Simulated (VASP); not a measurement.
Output of a VASP run:

File OUTCAR:
```
 ion  position               nearest neighbor table
   1  0.000  0.500  0.500-   2 2.64   3 2.64   4 2.64   3 2.64   4 2.64   2 2.64   4 2.64   4 2.64
                             2 2.64   3 2.64   3 2.64   2 2.64
   2  0.500  0.000  0.500-   1 2.64   3 2.64   4 2.64   3 2.64   4 2.64   1 2.64   3 2.64   3 2.64
                             1 2.64   4 2.64   4 2.64   1 2.64
   3  0.500  0.500  0.000-   1 2.64   2 2.64   4 2.64   1 2.64   2 2.64   2 2.64   4 2.64   2 2.64
                             1 2.64   4 2.64   1 2.64   4 2.64
   4  0.000  0.000  0.000-   1 2.64   2 2.64   3 2.64   1 2.64   2 2.64   1 2.64   3 2.64   1 2.64
                             2 2.64   3 2.64   2 2.64   3 2.64
  LATTYP: Found a simple cubic cell.
 ALAT       =     3.7379707346
 Subroutine PRICEL returns:
 Original cell was already a primitive cell.
 Subroutine GETGRP returns: Found 48 space group operations
The static configuration has the point symmetry O_h .
The dynamic configuration has the point symmetry O_h .
 Subroutine INISYM returns: Found 48 space group operations
 Subroutine IBZKPT returns following result:
 Found     35 irreducible k-points:

 Following reciprocal coordinates:
            Coordinates               Weight
  0.000000  0.000000  0.000000      1.000000
  0.125000  0.000000  0.000000      6.000000
  0.250000  0.000000  0.000000      6.000000
  0.375000  0.000000  0.000000      6.000000
  0.500000  0.000000  0.000000      3.000000
  0.125000  0.125000  0.000000     12.000000
  0.250000  0.125000  0.000000     24.000000
  0.375000  0.125000  0.000000     24.000000
  0.500000  0.125000  0.000000     12.000000
  0.250000  0.250000  0.000000     12.000000
  0.375000  0.250000  0.000000     24.000000
  0.500000  0.250000  0.000000     12.000000
  0.375000  0.375000  0.000000     12.000000
  0.500000  0.375000  0.000000     12.000000
  0.500000  0.500000  0.000000      3.000000
  0.125000  0.125000  0.125000      8.000000
  0.250000  0.125000  0.125000     24.000000
  0.375000  0.125000  0.125000     24.000000
  0.500000  0.125000  0.125000     12.000000
  0.250000  0.250000  0.125000     24.000000
  0.375000  0.250000  0.125000     48.000000
  0.500000  0.250000  0.125000     24.000000
  0.375000  0.375000  0.125000     24.000000
  0.500000  0.375000  0.125000     24.000000
  0.500000  0.500000  0.125000      6.000000
  0.250000  0.250000  0.250000      8.000000
  0.375000  0.250000  0.250000     24.000000
  0.500000  0.250000  0.250000     12.000000
  0.375000  0.375000  0.250000     24.000000
  0.500000  0.375000  0.250000     24.000000
  0.500000  0.500000  0.250000      6.000000
  0.375000  0.375000  0.375000      8.000000
  0.500000  0.375000  0.375000     12.000000
  0.500000  0.500000  0.375000      6.000000
  0.500000  0.500000  0.500000      1.000000
   k-points           NKPTS =     35   k-points in BZ     NKDIM =     35   number of bands    NBANDS=     26
   number of dos      NEDOS =    301   number of ions     NIONS =      4
   total plane-waves  NPLWV =  13824
   dimension x,y,z NGX =    24 NGY =   24 NGZ =   24
   dimension x,y,z NGXF=    48 NGYF=   48 NGZF=   48
   ions per type =               3   1
   PREC   = accura    normal or accurate (medium, high low for compatibility)
   ISTART =      0    job   : 0-new  1-cont  2-samecut
   ICHARG =      2    charge: 1-file 2-atom 10-const
   ISPIN  =      1    spin polarized calculation?
   LNONCOLLINEAR =      F non collinear calculations
   LSORBIT =      F    spin-orbit coupling
   INIWAV =      1    electr: 0-lowe 1-rand  2-diag
   ENCUT  =  400.0 eV  29.40 Ry    5.42 a.u.   6.10  6.10  6.10*2*pi/ulx,y,z
   NELM   =    100;   NELMIN=  2; NELMDL= -5     # of ELM steps
   EDIFF  = 0.1E-05   stopping-criterion for ELM
   LREAL  =      F    real-space projection
   NLSPLINE    = F    spline interpolate recip. space projectors
   LMAXMIX     =    6 max onsite mixed and CHGCAR
   VOSKOWN=      0    Vosko Wilk Nusair interpolation
   EDIFFG = -.2E-01   stopping-criterion for IOM
   NSW    =     60    number of steps for IOM
   NBLOCK =      1;   KBLOCK =     60    inner block; outer block
...
```

File OSZICAR:
```
       N       E                     dE             d eps       ncg     rms          rms(c)
DAV:   1     0.263506192057E+03    0.26351E+03   -0.17878E+04  1884   0.233E+03
DAV:   2    -0.621582072672E+02   -0.32566E+03   -0.31687E+03  1826   0.423E+02
DAV:   3    -0.936127354981E+02   -0.31455E+02   -0.30245E+02  2312   0.172E+02
DAV:   4    -0.945343560339E+02   -0.92162E+00   -0.91696E+00  2560   0.327E+01
DAV:   5    -0.945469588688E+02   -0.12603E-01   -0.12598E-01  2690   0.317E+00    0.161E+01
DAV:   6    -0.849052072439E+02    0.96418E+01   -0.43585E+01  2062   0.141E+02    0.931E+00
DAV:   7    -0.832277789946E+02    0.16774E+01   -0.94448E+00  1964   0.924E+01    0.485E+00
DAV:   8    -0.832658733512E+02   -0.38094E-01   -0.46394E-01  2250   0.695E+00    0.340E+00
DAV:   9    -0.832433165810E+02    0.22557E-01   -0.22626E-01  2776   0.113E+01    0.157E+00
DAV:  10    -0.832493424705E+02   -0.60259E-02   -0.11450E-01  2828   0.803E+00    0.277E-01
DAV:  11    -0.832521702149E+02   -0.28277E-02   -0.14691E-02  2522   0.115E+00    0.323E-01
DAV:  12    -0.832520752540E+02    0.94961E-04   -0.53371E-03  2238   0.180E+00    0.816E-02
DAV:  13    -0.832520471252E+02    0.28129E-04   -0.51991E-04  2584   0.362E-01    0.171E-02
DAV:  14    -0.832520482756E+02   -0.11505E-05   -0.39320E-05  2454   0.608E-02    0.578E-03
DAV:  15    -0.832520733404E+02   -0.25065E-04   -0.23927E-05  2344   0.634E-02    0.149E-02
DAV:  16    -0.832520728199E+02    0.52047E-06   -0.49270E-06  2046   0.393E-02
   1 F= -.83252073E+02 E0= -.83251794E+02  d E =-.832521E+02
```

File OUTCAR:
```
------------------------ aborting loop because EDIFF is reached ----------------------------------------
  FORCE on cell =-STRESS in cart. coord.  units (eV):
  Direction    XX          YY          ZZ          XY          YZ          ZX
  --------------------------------------------------------------------------------------
  Total       -0.0369439     -0.0369439     -0.0369439      0.0000000      0.0000000     -0.0000000
  in kB       -1.1333031     -1.1333031     -1.1333031      0.0000000      0.0000000     -0.0000000
  external PRESSURE =      -1.1333031 kB  Pullay stress =       0.0000000 kB
  volume of cell :       52.23
      direct lattice vectors                 reciprocal lattice vectors
     3.737970735  0.000000000  0.000000000     0.267524834  0.000000000  0.000000000
     0.000000000  3.737970735  0.000000000     0.000000000  0.267524834  0.000000000
     0.000000000  0.000000000  3.737970735     0.000000000  0.000000000  0.267524834
 POSITION                                       TOTAL-FORCE (eV/Angst)
 -----------------------------------------------------------------------------------
      0.00000      1.86899      1.86899         0.000000      0.000000      0.000000
      1.86899      0.00000      1.86899         0.000000      0.000000      0.000000
      1.86899      1.86899      0.00000         0.000000      0.000000      0.000000
      0.00000      0.00000      0.00000         0.000000      0.000000      0.000000
 -----------------------------------------------------------------------------------
    total drift:                                0.000000     -0.000000     -0.000000
  FREE ENERGIE OF THE ION-ELECTRON SYSTEM (eV)
  ---------------------------------------------------
  free  energy   TOTEN  =       -83.2520728199 eV

  energy  without entropy=      -83.2512350739  energy(sigma->0) =      -83.25179357

 reached required accuracy - stopping structural energy minimisation
```
(Selected blocks of OUTCAR.)

### POSCAR
```
Cu3Au
1
    3.7379707346    -0.0000000000    -0.0000000000
    0.0000000000     3.7379707346     0.0000000000
    0.0000000000     0.0000000000     3.7379707346
Cu Au
3 1
Direct
  0.0000000000   0.5000000000   0.5000000000
  0.5000000000   0.0000000000   0.5000000000
  0.5000000000   0.5000000000   0.0000000000
  0.0000000000   0.0000000000   0.0000000000
```

Q: Write an INCAR and KPOINTS that could have produced this output.

A: Several could match; the one computed here: the input of the run itself, r2SCAN meta-GGA, plane waves, VASP's PBE PAW potentials (set 64).

KPOINTS:
```
Regular mesh
0
Gamma
  8 8 8
```

**INCAR**
```
SYSTEM = Cu3Au
PREC = Accurate; ENCUT = 400; LREAL = .False.
LASPH = .True.
EDIFF = 1E-6; NELM = 100; ALGO = Normal
LMAXMIX = 6; LMIXTAU = .True.
ISMEAR = 1; SIGMA = 0.1
METAGGA = R2SCAN
IBRION = 2; NSW = 60; ISIF = 3
EDIFFG = -0.02
LWAVE = .False.; LCHARG = .False.
```

POTCAR, in this order: Cu Au (PBE.64 set). Program: vasp_std.

The compound is Cu3Au in the L1_2 structure. It was relaxed first. The start is the result of an earlier pass.
